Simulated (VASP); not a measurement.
Output of a VASP run:

### OUTCAR
```
 ion  position               nearest neighbor table
   1  0.501  0.001  0.001-  55 2.60  47 2.60  33 2.60  63 2.60
   2  0.749  0.249  0.001-  34 2.59  56 2.60  33 2.60  45 2.61
   3  0.749  0.001  0.249-  35 2.59  50 2.60  39 2.60  33 2.60
   4  0.000  0.000  0.000-  45 2.60  39 2.60  64 2.60  36 2.60
   5  0.250  0.250  0.998-  37 2.58  61 2.59  55 2.59  36 2.60
   6  0.500  0.500  0.998-  37 2.58  62 2.59  56 2.59  38 2.60
   7  0.750  0.750  0.000-  39 2.60  63 2.60  57 2.60  38 2.60
   8  0.250  0.998  0.249-  40 2.58  58 2.59  47 2.59  36 2.60
   9  0.492  0.258  0.257-  65 2.45  41 2.59  40 2.59  37 2.59  33 2.68  21 3.98  20 3.98  17 3.99
 Subroutine IBZKPT returns following result:
 Found      1 irreducible k-points:

 Following reciprocal coordinates:
            Coordinates               Weight
  0.000000  0.000000  0.000000      1.000000
 Subroutine IBZKPT_HF returns following result:
   k-points           NKPTS =      1   k-points in BZ     NKDIM =      1   number of bands    NBANDS=    162
   number of dos      NEDOS =    301   number of ions     NIONS =     65
   total plane-waves  NPLWV = 216000
   dimension x,y,z NGX =    60 NGY =   60 NGZ =   60
   dimension x,y,z NGXF=   120 NGYF=  120 NGZF=  120
   ions per type =              32  32   1
   PREC   = normal    normal or accurate (medium, high low for compatibility)
   ISTART =      1    job   : 0-new  1-cont  2-samecut
   ICHARG =      0    charge: 1-file 2-atom 10-const
   ISPIN  =      2    spin polarized calculation?
   LNONCOLLINEAR =      F non collinear calculations
   LSORBIT =      F    spin-orbit coupling
   INIWAV =      1    electr: 0-lowe 1-rand  2-diag
   ENCUT  =  400.0 eV  29.40 Ry    5.42 a.u.  19.57 19.57 19.57*2*pi/ulx,y,z
   NELM   =     50;   NELMIN=  4; NELMDL=  0     # of ELM steps
   EDIFF  = 0.1E-04   stopping-criterion for ELM
   LREAL  =      T    real-space projection
   NLSPLINE    = F    spline interpolate recip. space projectors
   LMAXMIX     =    4 max onsite mixed and CHGCAR
   VOSKOWN=      0    Vosko Wilk Nusair interpolation
   EDIFFG = 0.1E-03   stopping-criterion for IOM
   NSW    =      0    number of steps for IOM
   NBLOCK =      1;   KBLOCK =      1    inner block; outer block
   IBRION =     -1    ionic relax: 0-MD 1-quasi-New 2-CG
   NFREE  =      0    steps in history (QN), initial steepest desc. (CG)
   ISIF   =      0    stress and relaxation
   ISYM   =      0    0-nonsym 1-usesym 2-fastsym
   TEIN   =    0.0    initial temperature
   TEBEG  =    0.0;   TEEND  =   0.0 temperature during run
   SMASS  =  -3.00    Nose mass-parameter (am)
   PSTRESS=    0.0 pullay stress
   NELECT =     257.0000    total number of electrons
   EFERMI =   0.00;   METHOD = LEGACY
   ISMEAR =     0;   SIGMA  =   0.05  broadening in eV -4-tet -1-fermi 0-gaus
   IALGO  =     38    algorithm
   LDIAG  =      T    sub-space diagonalisation (order eigenvalues)
   IMIX   =      1    mixing-type and parameters
     AMIX     =   0.40;   BMIX     =  1.00
     AMIX_MAG =   1.60;   BMIX_MAG =  1.00
     AMIN     =   0.10
   GGA     = PE    functional components
   VOSKOWN =     0    Vosko Wilk Nusair interpolation
   LHFCALC =     T    Hartree Fock is set to
   NKREDX  =     1    reduce k-point grid by
   AEXX    =    0.2500 exact exchange contribution
   HFSCREEN=    0.2000 screening length (either q_TF or 0.3 A-1)
   HFRCUT  =    0.0000 spherical cutoff for potential kernel
   AGGAX   =    0.7500 GGA exchange part
   ALDAC   =    1.0000 LDA correlation
   AGGAC   =    1.0000 GGA correlation
  energy-cutoff  :      400.00
  volume of cell :     1727.79
      direct lattice vectors                 reciprocal lattice vectors
    11.999521734  0.000000000  0.000000000     0.083336655  0.000000000  0.000000000
     0.000000000 11.999521734  0.000000000     0.000000000  0.083336655  0.000000000
     0.000000000  0.000000000 11.999521734     0.000000000  0.000000000  0.083336655
 k-point     1 :   0.0000 0.0000 0.0000  plane waves:   15720
 maximum number of plane-waves:     15720
```

**OSZICAR**
```
       N       E                     dE             d eps       ncg     rms          rms(c)
DAV:   1    -0.316913979871E+03   -0.31691E+03   -0.14951E+01   648   0.711E+00    0.125E+01
DAV:   2    -0.317067969845E+03   -0.15399E+00   -0.72950E-01   780   0.136E+00    0.857E+00
DAV:   3    -0.317029330206E+03    0.38640E-01   -0.35352E-02   764   0.342E-01    0.502E+00
DAV:   4    -0.317013202682E+03    0.16128E-01   -0.15947E-02   704   0.191E-01    0.277E+00
DAV:   5    -0.317008173371E+03    0.50293E-02   -0.44610E-03   744   0.970E-02    0.149E+00
DAV:   6    -0.317007201277E+03    0.97209E-03   -0.13870E-03   736   0.619E-02    0.800E-01
DAV:   7    -0.317008569348E+03   -0.13681E-02   -0.14720E-03   728   0.676E-02    0.429E-01
DAV:   8    -0.317010027325E+03   -0.14580E-02   -0.16833E-03   736   0.715E-02    0.234E-01
DAV:   9    -0.317011387584E+03   -0.13603E-02   -0.11494E-03   734   0.599E-02    0.164E-01
DAV:  10    -0.317016000064E+03   -0.46125E-02   -0.18078E-03   760   0.766E-02    0.201E-01
DAV:  11    -0.317024545004E+03   -0.85449E-02   -0.46429E-03   736   0.120E-01    0.207E-01
DAV:  12    -0.317028022726E+03   -0.34777E-02   -0.48480E-03   752   0.118E-01    0.137E-01
DAV:  13    -0.317027975552E+03    0.47174E-04   -0.15644E-03   824   0.671E-02    0.768E-02
DAV:  14    -0.317027877359E+03    0.98193E-04   -0.32193E-04   788   0.296E-02    0.408E-02
DAV:  15    -0.317027848836E+03    0.28524E-04   -0.80709E-05   708   0.154E-02    0.219E-02
DAV:  16    -0.317027842413E+03    0.64225E-05   -0.19451E-05   452   0.869E-03
   1 F= -.31702784E+03 E0= -.31702718E+03  d E =-.132270E-02  mag=     1.0000
```

File OUTCAR:
```
------------------------ aborting loop because EDIFF is reached ----------------------------------------
  volume of cell :     1727.79
      direct lattice vectors                 reciprocal lattice vectors
    11.999521734  0.000000000  0.000000000     0.083336655  0.000000000  0.000000000
     0.000000000 11.999521734  0.000000000     0.000000000  0.083336655  0.000000000
     0.000000000  0.000000000 11.999521734     0.000000000  0.000000000  0.083336655
 POSITION                                       TOTAL-FORCE (eV/Angst)
 -----------------------------------------------------------------------------------
      6.01166      0.01012      0.01138        -0.012526      0.080348      0.026181
      8.98753      2.98756      0.01040        -0.023289      0.077276      0.016776
      8.98598      0.01087      2.98877        -0.028501      0.094446      0.005378
      0.00322      0.00142      0.00297         0.010505      0.063077      0.010482
      2.99672      2.99458     11.97419         0.016676      0.078430      0.019783
      6.00489      6.00448     11.97140        -0.029960      0.033576      0.026114
      9.00007      8.99991      0.00462        -0.012928      0.054226      0.005862
      2.99620     11.97244      2.99237         0.021084      0.079797      0.031806
      5.90759      3.09106      3.08897        -0.099558      0.171726      0.083737
      9.02362      6.00442      2.99479        -0.034718      0.036462      0.034844
      6.00480     11.97423      6.00049        -0.025858      0.069658     -0.002400
      9.02223      2.99647      6.00398        -0.023742      0.084509     -0.029222
      8.99702      0.00013      8.99977        -0.014890      0.055305      0.003745
      0.00895      6.01182      0.00811         0.023109      0.076315      0.023400
      2.98731      8.98454      0.00840         0.000054      0.055863      0.030304
     11.97193      2.99290      2.99287         0.008773      0.079151      0.035387
      3.08602      5.90527      3.08667         0.077427     -0.004720      0.094467
      6.00184      9.01974      2.99538        -0.014579      0.049280      0.018252
      0.00902      0.00964      6.01341         0.016506      0.074304      0.007115
      3.09259      3.09015      5.90043         0.086599      0.182714     -0.091132
      5.89705      5.90015      5.90138        -0.091906     -0.010095     -0.095835
      8.98682      8.98482      6.01138        -0.021712      0.040372      0.021128
      2.98705      0.00991      8.98723         0.004293      0.088673     -0.014697
      6.00350      2.99455      9.02301        -0.028532      0.077225     -0.026443
      8.98530      6.01292      8.98195        -0.031777      0.067721     -0.008983
      0.01043      8.98796      2.98692         0.031901      0.061855      0.000446
     11.97781      6.00370      6.00221        -0.002722      0.035644     -0.014701
      2.99353      9.02215      6.00201         0.021796      0.051647     -0.014284
      0.01108      2.98532      8.98577         0.030477      0.087861      0.002895
      2.99619      6.00179      9.02030         0.006309      0.044554      0.006644
      6.01376      8.98742      8.98580        -0.013993      0.040270     -0.025292
      0.00195      8.99530      9.00019        -0.007543      0.047807     -0.000910
      7.45720      1.54076      1.54069         0.068894     -0.133009     -0.067162
     10.49742      4.49953      1.48053         0.006878     -0.068687     -0.000564
     10.49615      1.48153      4.50078         0.015497     -0.057578     -0.012326
      1.50617      1.50459      1.50384        -0.019102     -0.084153     -0.031125
      4.49980      4.50086      1.43664         0.014843     -0.074648     -0.026737
      7.49489      7.49424      1.50223         0.028764     -0.034441     -0.024791
     10.49936     10.50335      1.50207         0.010634     -0.065494     -0.019068
      4.50175      1.43662      4.49588        -0.004736     -0.111524     -0.008005
      7.55754      4.50044      4.49696         0.050861     -0.078443     -0.006936
     10.50147      7.51565      4.49820        -0.005578     -0.060439     -0.001162
      7.49584      1.50304      7.49325         0.021762     -0.084445      0.023788
     10.50132      4.49852      7.51513         0.000766     -0.054600     -0.002288
     10.50182      1.49876     10.50096        -0.003802     -0.082488     -0.013949
      1.53903      7.45747      1.53792        -0.051991     -0.018991     -0.054324
      4.49988     10.49499      1.48067         0.001385     -0.056678     -0.004667
      1.43652      4.49636      4.49698        -0.024475     -0.055890     -0.006340
      4.49521      7.55715      4.49690        -0.010865     -0.044593     -0.019839
      7.51651     10.49506      4.49823         0.002344     -0.057354     -0.010283
      1.54268      1.54020      7.45634        -0.058428     -0.134898      0.040488
      4.49480      4.49518      7.55977         0.019039     -0.078735      0.016001
      7.45232      7.45434      7.45278         0.064230     -0.022474      0.038391
     10.49623     10.49388      7.50077         0.014927     -0.052749      0.009951
      4.50077      1.48144     10.49767        -0.002089     -0.066375      0.003503
      7.51676      4.49880     10.49503         0.014884     -0.065678      0.010390
     10.49419      7.49834     10.49639         0.008569     -0.057533      0.004589
      1.48176     10.50137      4.49887         0.002632     -0.078662     -0.008756
      1.50470      7.49406      7.49470        -0.024235     -0.033260      0.016096
      4.49950     10.49900      7.51337         0.008889     -0.066476      0.010471
      1.48351      4.49845     10.49810        -0.011121     -0.067588     -0.013124
      4.50123      7.51560     10.49354        -0.007161     -0.062959      0.009006
...
```
(Selected blocks of OUTCAR.)

**POSCAR**
```
In32HP32
1
   11.9995217336     0.0000000000     0.0000000000
    0.0000000000    11.9995217336     0.0000000000
    0.0000000000     0.0000000000    11.9995217336
In P H
32 32 1
Direct
  0.5009912175   0.0008435278   0.0009487089
  0.7489905916   0.2489731991   0.0008671138
  0.7488614744   0.0009061177   0.2490740096
  0.0002686854   0.0001182683   0.0002477030
  0.2497365198   0.2495581622   0.9978890272
  0.5004270959   0.5003934919   0.9976563331
  0.7500354715   0.7500224400   0.0003851448
  0.2496936687   0.9977430384   0.2493737781
  0.4923187933   0.2575982056   0.2574240114
  0.7519986073   0.5003882576   0.2495758217
  0.5004196369   0.9978919232   0.5000607162
  0.7518823442   0.2497156624   0.5003519277
  0.7497815332   0.0000104221   0.7500107119
  0.0007459074   0.5010046146   0.0006761007
  0.2489526933   0.7487415161   0.0007000577
  0.9977002644   0.2494180517   0.2494158263
  0.2571787266   0.4921250400   0.2572328029
  0.5001732573   0.7516745600   0.2496250271
  0.0007515237   0.0008037063   0.5011376553
  0.2577261679   0.2575227854   0.4917223239
  0.4914404023   0.4916991155   0.4918016579
  0.7489318303   0.7487644612   0.5009683949
  0.2489305158   0.0008254999   0.7489654089
  0.5003118739   0.2495559907   0.7519472894
  0.7488048716   0.5010967231   0.7485255956
  0.0008688128   0.7490261609   0.2489197384
  0.9981904405   0.5003282421   0.5002038601
  0.2494707123   0.7518760112   0.5001878073
  0.0009231358   0.2487869831   0.7488436493
  0.2496923332   0.5001690960   0.7517214316
  0.5011667974   0.7489814868   0.7488464028
  0.0001624420   0.7496379595   0.7500456186
  0.6214577522   0.1284014546   0.1283956768
  0.8748202702   0.3749756214   0.1233824269
  0.8747140603   0.1234658501   0.3750798826
  0.1255188281   0.1253874253   0.1253253486
  0.3749982219   0.3750865981   0.1197247622
  0.6245989851   0.6245447617   0.1251910081
  0.8749813376   0.8753140170   0.1251776612
  0.3751605556   0.1197230304   0.3746719414
  0.6298198019   0.3750513073   0.3747619577
  0.8751570368   0.6263290603   0.3748645379
  0.6246785293   0.1252579934   0.6244620151
  0.8751447361   0.3748919017   0.6262856417
  0.8751866679   0.1249015678   0.8751150090
  0.1282576169   0.6214807366   0.1281652001
  0.3750046326   0.8746177387   0.1233936848
  0.1197146085   0.3747118435   0.3747631870
  0.3746158689   0.6297872238   0.3747569734
  0.6264003929   0.8746231845   0.3748670621
  0.1285619475   0.1283553917   0.6213866385
  0.3745812690   0.3746130610   0.6300061837
  0.6210510620   0.6212198356   0.6210901629
  0.8747204598   0.8745248363   0.6250889822
  0.3750793905   0.1234584688   0.8748410544
  0.6264212892   0.3749145951   0.8746204951
  0.8745502958   0.6248865700   0.8747339175
  0.1234847001   0.8751491579   0.3749209742
  0.1253964460   0.6245295206   0.6245834096
  0.3749730531   0.8749518872   0.6261393909
  0.1236311064   0.3748857879   0.8748762775
  0.3751170686   0.6263247791   0.8744964385
  0.6247676565   0.8747996465   0.8751593390
  0.1250559768   0.8748905588   0.8750717485
  0.3742840278   0.3743958669   0.3756663546
```

**Question.** Write an INCAR and KPOINTS that could have produced this output.

**Answer.** This is not unique; one that fits is the input of the run itself, HSE06 screened hybrid, plane waves, VASP's PBE PAW potentials (set 64).

### KPOINTS
```
Automatic mesh
0
Gamma
1 1 1
0 0 0
```

INCAR:
```
NELM=50
HFSCREEN=0.2   # 1/Angstrom
SIGMA=0.05
EDIFF=1E-5
ISPIN=2
AEXX=0.25
NELMIN=4
ISIF=0
PRECFOCK=Fast
LREAL=Auto   # projection in real space or not
PREC=Normal
ISMEAR=0
ISYM=0
NUPDOWN=1
ENCUT=400   # plane-wave cut-off (eV)
LORBIT=10
GGA=PE
LHFCALC=.TRUE.
MAGMOM=65*0.0154
LMAXMIX=4   # l cut-off of mixed one-centre charges
LWAVE=.FALSE.
LCHARG=.FALSE.
LASPH=.TRUE.   # aspherical one-centre terms
ALGO=Normal
SYSTEM=In32HP32
```

POTCAR, in this order: In P H (PBE.64 set). Program: vasp_gam. Read from the step before: WAVECAR.

The supercell is sampled at Γ alone, which is coarse: total energies, pressure and levels can be off, energies of defects by several tenths of an eV.

The cell is a supercell with a defect, built from InP (zinc blende): H_i. The cell's shape comes from a PBE relaxation.
